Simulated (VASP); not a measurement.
## YbAl3: structure and properties in VASP

Wanted: the relaxed cell of YbAl3 and its properties. The steps: magnetic order: ferromagnetic, magnetic order: antiferromagnetic, q = (0, 0, 1/2), magnetic order: antiferromagnetic, q = (1/2, 1/2, 1/2), magnetic order: antiferromagnetic, q = (1/2, 1/2, 0), the orders side by side, relaxing cell and atoms (PBEsol + U), second relaxation, density, ELF and potential (PBEsol + U), bands along the symmetry lines (PBEsol + U), total and projected DOS (PBEsol + U), zone-centre phonons (PBEsol + U) and optical spectrum (PBEsol + U). The start is a computed cell from the Materials Project.

Main program and level: VASP 6.6.1; PBEsol, DFT+U (Yb f 5 eV), spin-polarised from a ferromagnetic start; plane waves and PAW (Yb, Al), in the first sound run; inputs show where later runs differ.

## Step 1: The starting structure

The structure is cubic, space group Pm-3m (No. 221). The conventional cell has a = 4.292 Å, b = 4.292 Å, c = 4.292 Å, α = 90.00°, β = 90.00°, γ = 90.00°. Yb has 12 Al at 3.03 Å nearest. Nearest to Al lie 4 Yb at 3.03 Å and 8 Al at 3.03 Å. Farther neighbours are not listed.

As a file:

```
Yb Al
1.0
     4.29210    0.00000    0.00000
     0.00000    4.29210    0.00000
     0.00000    0.00000    4.29210
Yb Al
1 3
Direct
  0.00000 0.00000 0.00000
  0.00000 0.50000 0.50000
  0.50000 0.50000 0.00000
  0.50000 0.00000 0.50000
```

## Step 2: Magnetic order: ferromagnetic

The properties of a magnet depend on its order, so a few collinear patterns are compared first on the cell as listed, beginning with all moments parallel. PBEsol restores the gradient expansion of exchange and is tuned for the cells of solids. A Hubbard U penalises fractional filling of the localised shell, which semilocal functionals favour.

INCAR

```
SYSTEM = YbAl3
PREC = Accurate
ENCUT = 450
EDIFF = 1E-06
NELM = 150
ISMEAR = 1
SIGMA = 0.2
LREAL = .FALSE.
ALGO = Normal
GGA = PS
NBANDS = 25
ISPIN = 2
MAGMOM = 1 0 0 0
LDAU = .TRUE.
LDAUTYPE = 2
LDAUL = 3 -1
LDAUU = 5 0
LDAUJ = 0 0
LDAUPRINT = 1
LASPH = .TRUE.
LMAXMIX = 6
AMIX = 0.2
BMIX = 1E-04
AMIX_MAG = 0.8
BMIX_MAG = 1E-04
LORBIT = 11
LWAVE = .FALSE.
LCHARG = .FALSE.
KPAR = 8
ISIF = 2
```

POSCAR

```
YbAl3
1.0
    4.2921000000      0.0000000000      0.0000000000
    0.0000000000      4.2921000000      0.0000000000
    0.0000000000      0.0000000000      4.2921000000
Yb Al
1 3
Direct
    0.0000000000      0.0000000000      0.0000000000
    0.0000000000      0.5000000000      0.5000000000
    0.5000000000      0.5000000000      0.0000000000
    0.5000000000      0.0000000000      0.5000000000
```

KPOINTS

```
Automatic mesh
0
Gamma
5 5 5
0 0 0
```

The projector-augmented-wave data sets are Yb and Al (PBE family, release 64).

Started as:

```console
mpirun -np 8 vasp_std
```

Log:

```text
[banner, memory and clock lines left out]
running    8 mpi-ranks, on    1 nodes
 distrk:  each k-point on    1 cores,    8 groups
 distr:  one band on    1 cores,    1 groups

 POSCAR found type information on POSCAR YbAl
 POSCAR found :  2 types and       4 ions
|                                                                             |
|           W    W    AA    RRRRR   N    N  II  N    N   GGGG   !!!           |
|           W    W   A  A   R    R  NN   N  II  NN   N  G    G  !!!           |
|           W    W  A    A  R    R  N N  N  II  N N  N  G       !!!           |
|           W WW W  AAAAAA  RRRRR   N  N N  II  N  N N  G  GGG   !            |
|           WW  WW  A    A  R   R   N   NN  II  N   NN  G    G                |
|           W    W  A    A  R    R  N    N  II  N    N   GGGG   !!!           |
|                                                                             |
|     For optimal performance we recommend to set                             |
|       NCORE = 2 up to number-of-cores-per-socket                            |
|     NCORE specifies how many cores store one orbital (NPAR=cpu/NCORE).      |
|     This setting can greatly improve the performance of VASP for DFT.       |
|     The default, NCORE=1 might be grossly inefficient on modern             |
|     multi-core architectures or massively parallel machines. Do your        |
|     Unfortunately you need to use the default for GW and RPA                |
|     calculations (for HF NCORE is supported but not extensively tested      |
|     yet).                                                                   |
|                                                                             |

|                                                                             |
|               ----> ADVICE to this user running VASP <----                  |
|                                                                             |
|     You enforced a specific xc type in the INCAR file but a different       |
|     [... a line on the potential file left out ...]
|     I HOPE YOU KNOW WHAT YOU ARE DOING!                                     |
|                                                                             |

 LDA part: xc-table for (Slater+PW92), standard interpolation
 POSCAR, INCAR and KPOINTS ok, starting setup
 FFT: planning ... GRIDC
 FFT: planning ... GRID_SOFT
 FFT: planning ... GRID
 WAVECAR not read
 entering main loop
       N       E                     dE             d eps       ncg     rms          rms(c)
DAV:   1     0.151697970765E+03    0.15170E+03   -0.10511E+04  1472   0.697E+03
DAV:   2     0.640031856879E+01   -0.14530E+03   -0.13714E+03  1428   0.677E+02
DAV:   3    -0.132761435160E+02   -0.19676E+02   -0.19337E+02  1383   0.111E+02
DAV:   4    -0.166202978652E+02   -0.33442E+01   -0.33314E+01  1882   0.360E+01
DAV:   5    -0.168084435062E+02   -0.18815E+00   -0.18796E+00  1656   0.988E+00    0.323E+01
DAV:   6    -0.166586733562E+02    0.14977E+00   -0.14140E+00  1599   0.702E+01    0.250E+01
DAV:   7    -0.166628045212E+02   -0.41312E-02   -0.92239E-01  1488   0.562E+01    0.180E+01
DAV:   8    -0.165475955015E+02    0.11521E+00   -0.41301E-01  1792   0.362E+01    0.395E+00
DAV:   9    -0.165543752711E+02   -0.67798E-02   -0.77260E-02  1816   0.108E+01    0.245E+00
DAV:  10    -0.165458647423E+02    0.85105E-02   -0.41976E-02  1648   0.855E+00    0.598E-01
DAV:  11    -0.165463063433E+02   -0.44160E-03   -0.55379E-03  1744   0.565E-01    0.382E-01
DAV:  12    -0.165463439961E+02   -0.37653E-04   -0.36775E-04  1872   0.475E-01    0.252E-01
DAV:  13    -0.165463451047E+02   -0.11086E-05   -0.12123E-04  1856   0.260E-01    0.190E-01
DAV:  14    -0.165463488932E+02   -0.37885E-05   -0.26859E-05  1808   0.857E-02    0.653E-02
DAV:  15    -0.165463479607E+02    0.93242E-06   -0.13211E-05  1688   0.127E-01    0.425E-02
DAV:  16    -0.165463482472E+02   -0.28645E-06   -0.17145E-06  1014   0.441E-02
   1 F= -.16546348E+02 E0= -.16546062E+02  d E =-.858001E-03  mag=     0.0002
```

It took 16 s on 8 MPI ranks of Intel Xeon 6975P-C (Granite Rapids), shared host; peak memory 1.7 GiB.

The logs omit lines about the potential files and the build; timing stands in the text.

From OUTCAR (step 2):

```text
ion  position               nearest neighbor table
   1  0.000  0.000  0.000-   2 3.03   3 3.03   4 3.03   2 3.03   4 3.03   2 3.03   3 3.03   2 3.03
                             3 3.03   4 3.03   4 3.03   3 3.03
   2  0.000  0.500  0.500-   1 3.03   3 3.03   4 3.03   1 3.03   3 3.03   1 3.03   4 3.03   1 3.03
                             3 3.03   4 3.03   3 3.03   4 3.03
   3  0.500  0.500  0.000-   1 3.03   2 3.03   4 3.03   2 3.03   4 3.03   1 3.03   4 3.03   4 3.03
                             1 3.03   2 3.03   2 3.03   1 3.03
   4  0.500  0.000  0.500-   1 3.03   2 3.03   3 3.03   1 3.03   3 3.03   2 3.03   3 3.03   3 3.03
                             1 3.03   2 3.03   1 3.03   2 3.03

  LATTYP: Found a simple cubic cell.
 ALAT       =     4.2921000000

 Subroutine GETGRP returns: Found 48 space group operations
 (whereof 48 operations were pure point group operations)

The static configuration has the point symmetry O_h .

 Found     10 irreducible k-points:

   k-points           NKPTS =     10   k-points in BZ     NKDIM =     10   number of bands    NBANDS=     25

   dimension x,y,z NGX =    30 NGY =   30 NGZ =   30
   dimension x,y,z NGXF=    60 NGYF=   60 NGZF=   60

   ENCUT  =  450.0 eV  33.07 Ry    5.75 a.u.   7.42  7.42  7.42*2*pi/ulx,y,z

   NELECT =      33.0000    total number of electrons

 k-points in reciprocal lattice and weights: Automatic mesh
   0.00000000  0.00000000  0.00000000       0.008
   0.20000000  0.00000000  0.00000000       0.048
   0.40000000  0.00000000  0.00000000       0.048
   0.20000000  0.20000000  0.00000000       0.096
   0.40000000  0.20000000  0.00000000       0.192
   0.40000000  0.40000000  0.00000000       0.096
   0.20000000  0.20000000  0.20000000       0.064
   0.40000000  0.20000000  0.20000000       0.192
   0.40000000  0.40000000  0.20000000       0.192
   0.40000000  0.40000000  0.40000000       0.064

atom =   1  type =  1  l = 3

 onsite density matrix

spin component  1

  0.9778 -0.0000  0.0040  0.0000 -0.0000 -0.0000 -0.0000
 -0.0000  0.9713 -0.0000  0.0000  0.0000  0.0000  0.0000
  0.0040 -0.0000  0.9758  0.0000  0.0000  0.0000 -0.0000
  0.0000  0.0000  0.0000  0.9809  0.0000  0.0000  0.0000
 -0.0000  0.0000  0.0000  0.0000  0.9758  0.0000 -0.0040
 -0.0000  0.0000  0.0000  0.0000  0.0000  0.9727 -0.0000
 -0.0000  0.0000 -0.0000  0.0000 -0.0040 -0.0000  0.9778

spin component  2

 occupancies and eigenvectors

  o =  0.9713  v =  0.0000 -1.0000 -0.0000  0.0000  0.0000 -0.0000  0.0000  0.0000  0.0000  0.0000  0.0000  0.0000  0.0000  0.0000      0.0000  0.0000  0.0000  0.0000  0.0000  0.0000  0.0000  0.0000  0.0000  0.0000  0.0000  0.0000  0.0000  0.0000
  o =  0.9713  v =  0.0000  0.0000  0.0000  0.0000  0.0000  0.0000  0.0000  0.0000 -1.0000 -0.0000 -0.0000 -0.0000  0.0000 -0.0000      0.0000  0.0000  0.0000  0.0000  0.0000  0.0000  0.0000  0.0000  0.0000  0.0000  0.0000  0.0000  0.0000  0.0000
  o =  0.9727  v =  0.0000  0.0000 -0.0000 -0.0000 -0.1756 -0.9750 -0.1361  0.0000  0.0000  0.0000  0.0000  0.0000  0.0000  0.0000      0.0000  0.0000  0.0000  0.0000  0.0000  0.0000  0.0000  0.0000  0.0000  0.0000  0.0000  0.0000  0.0000  0.0000
  o =  0.9727  v =  0.6124  0.0000 -0.7906 -0.0000  0.0000  0.0000  0.0000  0.0000  0.0000  0.0000  0.0000  0.0000  0.0000  0.0000      0.0000  0.0000  0.0000  0.0000  0.0000  0.0000  0.0000  0.0000  0.0000  0.0000  0.0000  0.0000  0.0000  0.0000
  o =  0.9727  v =  0.0000 -0.0000  0.0000 -0.0000 -0.7708  0.2222 -0.5971  0.0000  0.0000  0.0000  0.0000  0.0000  0.0000  0.0000      0.0000  0.0000  0.0000  0.0000  0.0000  0.0000  0.0000  0.0000  0.0000  0.0000  0.0000  0.0000  0.0000  0.0000
  o =  0.9727  v =  0.0000  0.0000  0.0000  0.0000  0.0000  0.0000  0.0000  0.0000  0.0000 -0.0000 -0.0000 -0.2459 -0.9504 -0.1905      0.0000  0.0000  0.0000  0.0000  0.0000  0.0000  0.0000  0.0000  0.0000  0.0000  0.0000  0.0000  0.0000  0.0000
  o =  0.9727  v =  0.0000  0.0000  0.0000  0.0000  0.0000  0.0000  0.0000  0.6124  0.0000 -0.7906 -0.0000  0.0000  0.0000  0.0000      0.0000  0.0000  0.0000  0.0000  0.0000  0.0000  0.0000  0.0000  0.0000  0.0000  0.0000  0.0000  0.0000  0.0000
  o =  0.9727  v =  0.0000  0.0000  0.0000  0.0000  0.0000  0.0000  0.0000  0.0000  0.0000  0.0000 -0.0000 -0.7513  0.3111 -0.5820      0.0000  0.0000  0.0000  0.0000  0.0000  0.0000  0.0000  0.0000  0.0000  0.0000  0.0000  0.0000  0.0000  0.0000
  o =  0.9809  v =  0.0000 -0.0000  0.0000 -0.9890 -0.0906  0.0000  0.1170  0.0000  0.0000  0.0000  0.0000  0.0000  0.0000  0.0000      0.0000  0.0000  0.0000  0.0000  0.0000  0.0000  0.0000  0.0000  0.0000  0.0000  0.0000  0.0000  0.0000  0.0000
  o =  0.9809  v = -0.7906  0.0000 -0.6124 -0.0000  0.0000  0.0000  0.0000  0.0000  0.0000  0.0000  0.0000  0.0000  0.0000  0.0000      0.0000  0.0000  0.0000  0.0000  0.0000  0.0000  0.0000  0.0000  0.0000  0.0000  0.0000  0.0000  0.0000  0.0000
  o =  0.9809  v =  0.0000 -0.0000  0.0000  0.1480 -0.6056  0.0000  0.7819  0.0000  0.0000  0.0000  0.0000  0.0000  0.0000  0.0000      0.0000  0.0000  0.0000  0.0000  0.0000  0.0000  0.0000  0.0000  0.0000  0.0000  0.0000  0.0000  0.0000  0.0000
  o =  0.9809  v =  0.0000  0.0000  0.0000  0.0000  0.0000  0.0000  0.0000  0.0000  0.0000  0.0000 -0.9870 -0.0986  0.0000  0.1273      0.0000  0.0000  0.0000  0.0000  0.0000  0.0000  0.0000  0.0000  0.0000  0.0000  0.0000  0.0000  0.0000  0.0000
  o =  0.9809  v =  0.0000  0.0000  0.0000  0.0000  0.0000  0.0000  0.0000 -0.7906  0.0000 -0.6124 -0.0000  0.0000  0.0000  0.0000      0.0000  0.0000  0.0000  0.0000  0.0000  0.0000  0.0000  0.0000  0.0000  0.0000  0.0000  0.0000  0.0000  0.0000
  o =  0.9809  v =  0.0000  0.0000  0.0000  0.0000  0.0000  0.0000  0.0000  0.0000  0.0000  0.0000  0.1610 -0.6044  0.0000  0.7803      0.0000  0.0000  0.0000  0.0000  0.0000  0.0000  0.0000  0.0000  0.0000  0.0000  0.0000  0.0000  0.0000  0.0000

 average (electrostatic) potential at core
       1 -29.9276       2 -74.7817       3 -74.7817       4 -74.7817

 E-fermi :   5.1688

 spin component 1
 k-point     1 :       0.0000    0.0000    0.0000
  band No.  band energies     occupation
    ...
     13       4.1498      1.00000
     14       4.2162      1.00000
     15       4.5558      1.00006
     16       4.5558      1.00006
     17       4.5558      1.00006
     18       6.8837     -0.00000
     19       8.2009     -0.00000
     20       8.2009     -0.00000
     21       8.2009     -0.00000
     22      10.0358      0.00000
    ...

 k-point     2 :       0.2000    0.0000    0.0000
  band No.  band energies     occupation
    ...
     12       4.1545      1.00000
     13       4.1615      1.00000
     14       4.2103      1.00000
     15       4.4904      1.00001
     16       4.4904      1.00001
     17       5.1790      0.45663
     18       7.4430     -0.00000
     19       7.4430     -0.00000
     20       8.0549     -0.00000
     21       8.2875     -0.00000
    ...

 k-point     3 :       0.4000    0.0000    0.0000
  band No.  band energies     occupation
    ...
     12       4.1564      1.00000
     13       4.2012      1.00000
     14       4.2839      1.00000
     15       4.2839      1.00000
     16       4.3077      1.00000
     17       6.1737     -0.00000
     18       6.6416     -0.00000
     19       6.9104     -0.00000
     20       6.9104     -0.00000
     21       8.8181     -0.00000
    ...

 k-point     4 :       0.2000    0.2000    0.0000
  band No.  band energies     occupation
    ...
     12       4.1606      1.00000
     13       4.1624      1.00000
     14       4.2012      1.00000
     15       4.5093      1.00002
     16       4.5205      1.00002
     17       5.9993     -0.00000
     18       6.5334     -0.00000
     19       6.6974     -0.00000
     20       8.9831     -0.00000
     21       9.1437     -0.00000
    ...

 k-point     5 :       0.4000    0.2000    0.0000
  band No.  band energies     occupation
    ...
     12       4.1650      1.00000
     13       4.1801      1.00000
     14       4.2005      1.00000
     15       4.2603      1.00000
     16       4.4579      1.00000
     17       6.0140     -0.00000
     18       6.2134     -0.00000
     19       7.3571     -0.00000
     20       8.1871     -0.00000
     21       9.0967     -0.00000
    ...

 k-point     6 :       0.4000    0.4000    0.0000
  band No.  band energies     occupation
    ...
     12       4.1973      1.00000
     13       4.1989      1.00000
     14       4.2050      1.00000
     15       4.2109      1.00000
     16       5.0111      0.98694
     17       5.5610     -0.00905
     18       6.7570     -0.00000
     19       7.4110     -0.00000
     20       8.0003     -0.00000
     21       8.4780     -0.00000
    ...

  Total       -1.9466919     -1.9466919     -1.9466919     -0.0000000     -0.0000000     -0.0000000
  in kB      -39.4455770    -39.4455770    -39.4455770     -0.0000000     -0.0000000     -0.0000000
  external PRESSURE =     -39.4455770 kB  Pullay stress =       0.0000000 kB

  energy-cutoff  :      450.00
  volume of cell :       79.07
      direct lattice vectors                 reciprocal lattice vectors
     4.292100000  0.000000000  0.000000000     0.232986184  0.000000000  0.000000000
     0.000000000  4.292100000  0.000000000     0.000000000  0.232986184  0.000000000
     0.000000000  0.000000000  4.292100000     0.000000000  0.000000000  0.232986184

 POSITION                                       TOTAL-FORCE (eV/Angst)
 -----------------------------------------------------------------------------------
      0.00000      0.00000      0.00000         0.000000      0.000000      0.000000
      0.00000      2.14605      2.14605         0.000000      0.000000      0.000000
      2.14605      2.14605      0.00000         0.000000      0.000000      0.000000
      2.14605      0.00000      2.14605         0.000000      0.000000      0.000000
 -----------------------------------------------------------------------------------
    total drift:                                0.000000      0.000000     -0.000000

  FREE ENERGIE OF THE ION-ELECTRON SYSTEM (eV)
  ---------------------------------------------------
  free  energy   TOTEN  =       -16.5463482472 eV

  energy  without entropy=      -16.5454902460  energy(sigma->0) =      -16.54606225

 total charge
# of ion       s       p       d       f       tot
--------------------------------------------------
    1        2.139   6.080   0.542  13.655  22.416
    2        0.434   0.331   0.000   0.000   0.765
    3        0.434   0.331   0.000   0.000   0.765
    4        0.434   0.331   0.000   0.000   0.765
--------------------------------------------------
tot          3.440   7.073   0.542  13.655  24.710

 magnetization (x)
# of ion       s       p       d       f       tot
--------------------------------------------------
    1       -0.000   0.000   0.000  -0.000   0.000
    2       -0.000  -0.000   0.000   0.000  -0.000
    3       -0.000  -0.000   0.000   0.000  -0.000
    4       -0.000  -0.000   0.000   0.000  -0.000
--------------------------------------------------
tot         -0.000   0.000   0.000  -0.000   0.000

[... 6 further parts left out ...]
```

The k-mesh is coarse for a metal. DFT+U on an f shell has many metastable occupations, and no search among them was made. The PAW data sets were made with PBE, which is usual practice but a small mismatch for other functionals. At this level the cell is under a tension of 3.9 GPa, so at these settings it is away from equilibrium.

Numbers from this step:

| Property | Result |
| --- | --- |
| SCF cycles | 16 |
| electrons | 33 |
| bands | 25 |
| irreducible k-points | 10 |
| symmetry operations | 48 |
| free energy (TOTEN) | -16.55 eV |
| energy at zero smearing | -16.55 eV |
| Fermi energy | 5.169 eV |
| pressure | -3.945 GPa |
| metallic | yes |

The spin moment in the PAW sphere vanishes on all atoms.

The moments fall under 0.1 μB, and the mesh shows no gap.

(Part 1 of 11 ends here.)

[Lines on the potential files, build, host, timing and source positions are cut from VASP's logs without a mark.]

[Logs are printed without paths, hosts, clocks, repeated set-up lines and the standing remarks that a program may print on its own settings, such as how far it seeks lower states.]

[Hosts, paths, dates, database ids (printed as entryN), source tags and the programs' standing remarks are cut or masked in the printed files.]

[A measured line is paired with the nearest computed mode of its activity, which favours agreement.]

[In band tables of VASP the shares of atoms and orbitals are scaled to a sum of 1 inside the atoms' spheres.]
